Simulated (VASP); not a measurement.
# Fe2O3 (Hematite): the band gap, functional by functional

Aim: the gap of Fe2O3 (Hematite) on one structure at many levels of theory. The starting structure is a measured crystal structure from the Crystallography Open Database. Cell and atoms stay as given. Meshes and data sets differ where the inputs say so.

Main program and level: VASP 6.6.1; Kohn-Sham DFT with plane waves and PAW; LDA, PBE, r2SCAN, TB-mBJ, LDA+U (Fe d 5.3 eV) and r2SCAN+U (Fe d 2.6 eV).

**1. Starting point**

It takes space group R-3c (No. 167, trigonal). The conventional cell has a = 5.038 Å, b = 5.038 Å, c = 13.772 Å, α = 90.00°, β = 90.00°, γ = 120.00°. Nearest to Fe lie 6 O at 1.95 to 2.12 Å. O has 4 Fe at 1.95 to 2.12 Å nearest. Farther neighbours and most contacts between anions are not listed.

**2. Bands with LDA**

LDA, the lowest rung, knows the local density alone.

The input, INCAR:

```
SYSTEM = Fe2O3
PREC = Accurate
ENCUT = 460
EDIFF = 1E-06
NELM = 100
ISMEAR = 0
SIGMA = 0.03
LREAL = .FALSE.
ALGO = Normal
GGA = CA
NBANDS = 63
ISPIN = 2
MAGMOM = 3 -3 3 -3 0 0 0 0 0 0
LMAXMIX = 4
LORBIT = 11
LWAVE = .FALSE.
LCHARG = .FALSE.
KPAR = 8
```

The input, POSCAR:

```
Fe2O3
1.0
    2.5190000000      1.4543453281      4.5906666667
   -2.5190000000      1.4543453281      4.5906666667
    0.0000000000     -2.9086906562      4.5906666667
Fe O
4 6
Direct
    0.3553000000      0.3553000000      0.3553000000
    0.1447000000      0.1447000000      0.1447000000
    0.6447000000      0.6447000000      0.6447000000
    0.8553000000      0.8553000000      0.8553000000
    0.5559000000      0.2500000000      0.9441000000
    0.2500000000      0.9441000000      0.5559000000
    0.9441000000      0.5559000000      0.2500000000
    0.4441000000      0.7500000000      0.0559000000
    0.7500000000      0.0559000000      0.4441000000
    0.0559000000      0.4441000000      0.7500000000
```

The input, KPOINTS:

```
Automatic mesh
0
Gamma
6 6 6
0 0 0
```

The input, KPOINTS_OPT:

```
Line mode
8
Line-mode
Reciprocal
  0.00000000   0.00000000   0.00000000 GAMMA
  0.50000000   0.00000000   0.00000000 L

  0.50000000   0.00000000   0.00000000 L
  0.50000000   0.23357686  -0.23357686 B1

  0.76642314   0.50000000   0.23357686 B
  0.50000000   0.50000000   0.50000000 Z

  0.50000000   0.50000000   0.50000000 Z
  0.00000000   0.00000000   0.00000000 GAMMA

  0.00000000   0.00000000   0.00000000 GAMMA
  0.36678843   0.00000000  -0.36678843 X

  0.63321157   0.36678843   0.00000000 Q
  0.50000000   0.50000000   0.00000000 F

  0.50000000   0.50000000   0.00000000 F
  0.63321157   0.63321157   0.23357686 P1

  0.63321157   0.63321157   0.23357686 P1
  0.50000000   0.50000000   0.50000000 Z

  0.50000000   0.00000000   0.00000000 L
  0.76642314   0.36678843   0.36678843 P
```

PAW data sets: Fe and O (LDA family, release 64).

Started as:

```
mpirun -np 8 vasp_std
```

The log of the run:

```text
[banner, memory and clock lines left out]
running    8 mpi-ranks, on    1 nodes
 distrk:  each k-point on    1 cores,    8 groups
 distr:  one band on    1 cores,    1 groups

 POSCAR found type information on POSCAR FeO
 POSCAR found :  2 types and      10 ions
|                                                                             |
|           W    W    AA    RRRRR   N    N  II  N    N   GGGG   !!!           |
|           W    W   A  A   R    R  NN   N  II  NN   N  G    G  !!!           |
|           W    W  A    A  R    R  N N  N  II  N N  N  G       !!!           |
|           W WW W  AAAAAA  RRRRR   N  N N  II  N  N N  G  GGG   !            |
|           WW  WW  A    A  R   R   N   NN  II  N   NN  G    G                |
|           W    W  A    A  R    R  N    N  II  N    N   GGGG   !!!           |
|                                                                             |
|     For optimal performance we recommend to set                             |
|       NCORE = 2 up to number-of-cores-per-socket                            |
|     NCORE specifies how many cores store one orbital (NPAR=cpu/NCORE).      |
|     This setting can greatly improve the performance of VASP for DFT.       |
|     The default, NCORE=1 might be grossly inefficient on modern             |
|     multi-core architectures or massively parallel machines. Do your        |
|     Unfortunately you need to use the default for GW and RPA                |
|     calculations (for HF NCORE is supported but not extensively tested      |
|     yet).                                                                   |
|                                                                             |

 LDA part: xc-table for (Slater(with rela. corr.)+CA(PZ))
 , standard interpolation
 POSCAR, INCAR and KPOINTS ok, starting setup
 FFT: planning ... GRIDC
 FFT: planning ... GRID_SOFT
 FFT: planning ... GRID
 WAVECAR not read
 entering main loop
       N       E                     dE             d eps       ncg     rms          rms(c)
DAV:   1     0.733184466663E+03    0.73318E+03   -0.26152E+04  8088   0.118E+03
DAV:   2     0.113396235497E+02   -0.72184E+03   -0.63910E+03  8197   0.341E+02
DAV:   3    -0.978683114970E+02   -0.10921E+03   -0.99760E+02  8941   0.147E+02
DAV:   4    -0.102980341306E+03   -0.51120E+01   -0.50311E+01  9705   0.358E+01
DAV:   5    -0.103073241896E+03   -0.92901E-01   -0.92867E-01  9356   0.472E+00    0.449E+01
DAV:   6    -0.975331019647E+02    0.55401E+01   -0.72583E+01 11105   0.103E+02    0.672E+01
DAV:   7    -0.847192937617E+02    0.12814E+02   -0.65464E+01  9165   0.116E+02    0.250E+01
DAV:   8    -0.835930486263E+02    0.11262E+01   -0.73826E+00 11799   0.233E+01    0.143E+01
DAV:   9    -0.835914253453E+02    0.16233E-02   -0.22180E+00 13107   0.327E+01    0.121E+01
DAV:  10    -0.833568651491E+02    0.23456E+00   -0.11558E+00 11994   0.151E+01    0.631E+00
DAV:  11    -0.831764252796E+02    0.18044E+00   -0.41472E-01 12182   0.137E+01    0.127E+00
DAV:  12    -0.831907860708E+02   -0.14361E-01   -0.17282E-01  8914   0.213E+00    0.421E-01
DAV:  13    -0.831895844295E+02    0.12016E-02   -0.40406E-03  9779   0.442E-01    0.303E-01
DAV:  14    -0.831890705711E+02    0.51386E-03   -0.34125E-03 12409   0.320E-01    0.149E-01
DAV:  15    -0.831890773695E+02   -0.67984E-05   -0.11353E-04 10282   0.748E-02    0.493E-02
DAV:  16    -0.831890894371E+02   -0.12068E-04   -0.45958E-05 10810   0.365E-02    0.705E-02
DAV:  17    -0.831890790554E+02    0.10382E-04   -0.14997E-05 12480   0.335E-02    0.146E-02
DAV:  18    -0.831890768709E+02    0.21845E-05   -0.50812E-06  9022   0.110E-02    0.443E-03
DAV:  19    -0.831890767185E+02    0.15238E-06   -0.77139E-07  5089   0.804E-03
   1 F= -.83189077E+02 E0= -.83189077E+02  d E =-.357834E-12  mag=    -0.0000
 Start KPOINTS_OPT (optional k-point list driver)
k-point batch [1-32\72]
       N       E                     dE             ncg
DAV:   1     0.190307417251E+05   -0.18821E+05     8080
DAV:   2    -0.177283198168E+04   -0.20804E+05     8095
DAV:   3    -0.499606605840E+04   -0.32232E+04     8917
DAV:   4    -0.516040770916E+04   -0.16434E+03     9720
DAV:   5    -0.516269428173E+04   -0.22866E+01     9123
DAV:   6    -0.516273886812E+04   -0.44586E-01     9570
DAV:   7    -0.516274017966E+04   -0.13115E-02     9365
DAV:   8    -0.516274022682E+04   -0.47163E-04     9668
DAV:   9    -0.516274022836E+04   -0.15414E-05     5920
DAV:  10    -0.516274022862E+04   -0.25975E-06     5374
[...]
k-point batch [65-72\72]
       N       E                     dE             ncg
DAV:   1     0.460720533924E+05   -0.84248E+04     2024
DAV:   2     0.408552057135E+05   -0.52168E+04     2040
DAV:   3     0.400518436955E+05   -0.80336E+03     2205
DAV:   4     0.400106176501E+05   -0.41226E+02     2433
DAV:   5     0.400100171503E+05   -0.60050E+00     2273
DAV:   6     0.400100054443E+05   -0.11706E-01     2441
DAV:   7     0.400100051059E+05   -0.33837E-03     2335
DAV:   8     0.400100050940E+05   -0.11917E-04     2465
DAV:   9     0.400100050936E+05   -0.38364E-06     1544
```

Wall time 4.1 min (8 MPI ranks of Intel Xeon Platinum 8488C (Sapphire Rapids), shared host); peak memory 4.3 GiB.

The logs omit lines about the potential files and the build; timing stands in the text.

OUTCAR, selected parts (step 2):

```text
ion  position               nearest neighbor table
   1  0.355  0.355  0.355-   9 1.95  10 1.95   8 1.95   7 2.12   5 2.12   6 2.12   2 2.90   3 2.97
                             3 2.97   3 2.97
   2  0.145  0.145  0.145-   8 1.95  10 1.95   9 1.95   7 2.12   5 2.12   6 2.12   1 2.90   4 2.97
                             4 2.97   4 2.97
   3  0.645  0.645  0.645-   6 1.95   7 1.95   5 1.95  10 2.12   9 2.12   8 2.12   4 2.90   1 2.97
                             1 2.97   1 2.97
   4  0.855  0.855  0.855-   5 1.95   7 1.95   6 1.95  10 2.12   9 2.12   8 2.12   3 2.90   2 2.97
                             2 2.97   2 2.97
   5  0.556  0.250  0.944-   4 1.95   3 1.95   1 2.12   2 2.12
   6  0.250  0.944  0.556-   3 1.95   4 1.95   1 2.12   2 2.12
   7  0.944  0.556  0.250-   3 1.95   4 1.95   1 2.12   2 2.12
   8  0.444  0.750  0.056-   2 1.95   1 1.95   3 2.12   4 2.12
   9  0.750  0.056  0.444-   1 1.95   2 1.95   3 2.12   4 2.12
  10  0.056  0.444  0.750-   1 1.95   2 1.95   3 2.12   4 2.12

  LATTYP: Found a trigonal (rhomboedric) cell.
 ALAT       =     5.4345838643
 COS(alpha) =     0.5703114900

 Subroutine GETGRP returns: Found 12 space group operations
 (whereof  6 operations were pure point group operations)

The static configuration has the point symmetry S_6 .
 The point group associated with its full space group is D_3d.

 Found     32 irreducible k-points:

   k-points           NKPTS =     32   k-points in BZ     NKDIM =     32   number of bands    NBANDS=     63

   dimension x,y,z NGX =    40 NGY =   40 NGZ =   40
   dimension x,y,z NGXF=    80 NGYF=   80 NGZF=   80

   ENCUT  =  460.0 eV  33.81 Ry    5.81 a.u.   9.50  9.50  9.50*2*pi/ulx,y,z

   NELECT =      68.0000    total number of electrons

 k-points in reciprocal lattice and weights: Automatic mesh
   0.00000000  0.00000000  0.00000000       0.005
   0.16666667  0.00000000 -0.00000000       0.028
   0.33333333  0.00000000  0.00000000       0.028
   0.50000000  0.00000000 -0.00000000       0.014
   0.16666667  0.16666667 -0.00000000       0.028
   0.33333333  0.16666667 -0.00000000       0.056
   0.50000000  0.16666667  0.00000000       0.056
  -0.33333333  0.16666667 -0.00000000       0.056
  -0.16666667  0.16666667  0.00000000       0.028
[...]
-0.33333333  0.50000000  0.33333333       0.028
   0.50000000  0.50000000  0.50000000       0.005

 average (electrostatic) potential at core
       1 -46.9071       2 -46.9071       3 -46.9071       4 -46.9071       5 -72.6803
       6 -72.6803       7 -72.6803       8 -72.6803       9 -72.6803      10 -72.6803

 E-fermi :   3.9726

 spin component 1
 k-point     1 :       0.0000    0.0000    0.0000
  band No.  band energies     occupation
    ...
     30       2.2373      1.00000
     31       3.0619      1.00000
     32       3.0619      1.00000
     33       3.4855      1.00000
     34       3.4855      1.00000
     35       4.2759      0.00000
     36       4.5994      0.00000
     37       4.6816      0.00000
     38       4.6816      0.00000
     39       4.7420      0.00000
    ...

 k-point     2 :       0.1667    0.0000   -0.0000
  band No.  band energies     occupation
    ...
     30       2.1237      1.00000
     31       2.9250      1.00000
     32       3.1216      1.00000
     33       3.3922      1.00000
     34       3.6384      1.00000
     35       4.3200      0.00000
     36       4.4688      0.00000
     37       4.5343      0.00000
     38       4.6500      0.00000
     39       4.8164      0.00000
    ...

 k-point     3 :       0.3333    0.0000    0.0000
  band No.  band energies     occupation
    ...
     30       2.1476      1.00000
     31       2.9731      1.00000
     32       3.2115      1.00000
     33       3.4237      1.00000
     34       3.6490      1.00000
     35       4.2070      0.00000
     36       4.4170      0.00000
     37       4.4534      0.00000
     38       4.6370      0.00000
     39       4.8266      0.00000
    ...

 k-point     4 :       0.5000    0.0000   -0.0000
  band No.  band energies     occupation
    ...
     30       2.2090      1.00000
     31       3.1679      1.00000
     32       3.2101      1.00000
     33       3.5601      1.00000
     34       3.5831      1.00000
     35       4.1417      0.00000
     36       4.1767      0.00000
     37       4.5336      0.00000
     38       4.6289      0.00000
     39       4.9076      0.00000
    ...

 k-point     5 :       0.1667    0.1667   -0.0000
  band No.  band energies     occupation
    ...
     30       2.1888      1.00000
     31       2.8105      1.00000
     32       3.1599      1.00000
     33       3.4045      1.00000
     34       3.6093      1.00000
     35       4.3271      0.00000
     36       4.4087      0.00000
     37       4.6167      0.00000
     38       4.6450      0.00000
     39       4.7673      0.00000
    ...

 k-point     6 :       0.3333    0.1667   -0.0000
  band No.  band energies     occupation
    ...
     30       1.9834      1.00000
     31       2.7885      1.00000
     32       3.2113      1.00000
     33       3.3777      1.00000
     34       3.6198      1.00000
     35       4.2999      0.00000
     36       4.4038      0.00000
     37       4.5913      0.00000
     38       4.6479      0.00000
     39       4.7928      0.00000
    ...

  Total      -13.7791740    -13.7791740    -11.0407756      0.0000000      0.0000000      0.0000000
  in kB     -218.7817291   -218.7817291   -175.3022336      0.0000000      0.0000000      0.0000000
  external PRESSURE =    -204.2885640 kB  Pullay stress =       0.0000000 kB

  energy-cutoff  :      460.00
  volume of cell :      100.91
      direct lattice vectors                 reciprocal lattice vectors
     2.519000000  1.454345328  4.590666667     0.198491465  0.114599101  0.072611095
    -2.519000000  1.454345328  4.590666667    -0.198491465  0.114599101  0.072611095
     0.000000000 -2.908690656  4.590666667     0.000000000 -0.229198201  0.072611095

 POSITION                                       TOTAL-FORCE (eV/Angst)
 -----------------------------------------------------------------------------------
      0.00000      0.00000      4.89319         0.000000     -0.000000      0.061501
      0.00000      0.00000      1.99281         0.000000     -0.000000     -0.061501
      0.00000      0.00000      8.87881         0.000000     -0.000000     -0.061501
      0.00000      0.00000     11.77919         0.000000     -0.000000      0.061501
      0.77056     -1.57404      8.03367         0.104696      0.181339     -0.000000
     -1.74844      0.11969      8.03367         0.104696     -0.181339     -0.000000
      0.97788      1.45435      8.03367        -0.209393     -0.000000      0.000000
     -0.77056      1.57404      5.73833        -0.104696     -0.181339     -0.000000
      1.74844     -0.11969      5.73833        -0.104696      0.181339     -0.000000
     -0.97788     -1.45435      5.73833         0.209393     -0.000000     -0.000000
 -----------------------------------------------------------------------------------
    total drift:                               -0.000000      0.000000     -0.000000

  FREE ENERGIE OF THE ION-ELECTRON SYSTEM (eV)
  ---------------------------------------------------
  free  energy   TOTEN  =       -83.1890767185 eV

  energy  without entropy=      -83.1890767185  energy(sigma->0) =      -83.18907672

 total charge
# of ion       s       p       d       tot
------------------------------------------
    1        0.367   0.519   6.019   6.905
    2        0.367   0.519   6.019   6.905
    3        0.367   0.519   6.019   6.905
    4        0.367   0.519   6.019   6.905
    5        1.567   3.382   0.000   4.949
    6        1.567   3.382   0.000   4.949
    7        1.567   3.382   0.000   4.949
    8        1.567   3.382   0.000   4.949
    9        1.567   3.382   0.000   4.949
   10        1.567   3.382   0.000   4.949
--------------------------------------------------
tot         10.870  22.367  24.077  57.314

 magnetization (x)
# of ion       s       p       d       tot
------------------------------------------
    1        0.005   0.010   3.246   3.262
    2       -0.005  -0.010  -3.246  -3.262
    3        0.005   0.010   3.246   3.262
    4       -0.005  -0.010  -3.246  -3.262
    5        0.000   0.000   0.000   0.000
    6        0.000   0.000   0.000   0.000
    7        0.000   0.000   0.000   0.000
    8        0.000   0.000   0.000   0.000
    9        0.000   0.000   0.000   0.000
   10        0.000   0.000   0.000   0.000
--------------------------------------------------
tot          0.000   0.000  -0.000  -0.000

[... 2 further parts left out ...]
```

At this level the cell is under a tension of 20.4 GPa, so at these settings it is away from equilibrium.

LDA gives a least gap of 0.276 eV, and a least direct gap of 0.293 eV.

[end of part 1 of 3]

[Lines on the potential files, build, host, timing and source positions are cut from VASP's logs without a mark.]

[Logs are printed without paths, hosts, clocks, repeated set-up lines and the standing remarks that a program may print on its own settings, such as how far it seeks lower states.]

[Hosts, paths, dates, database ids (printed as entryN), source tags and the programs' standing remarks are cut or masked in the printed files.]
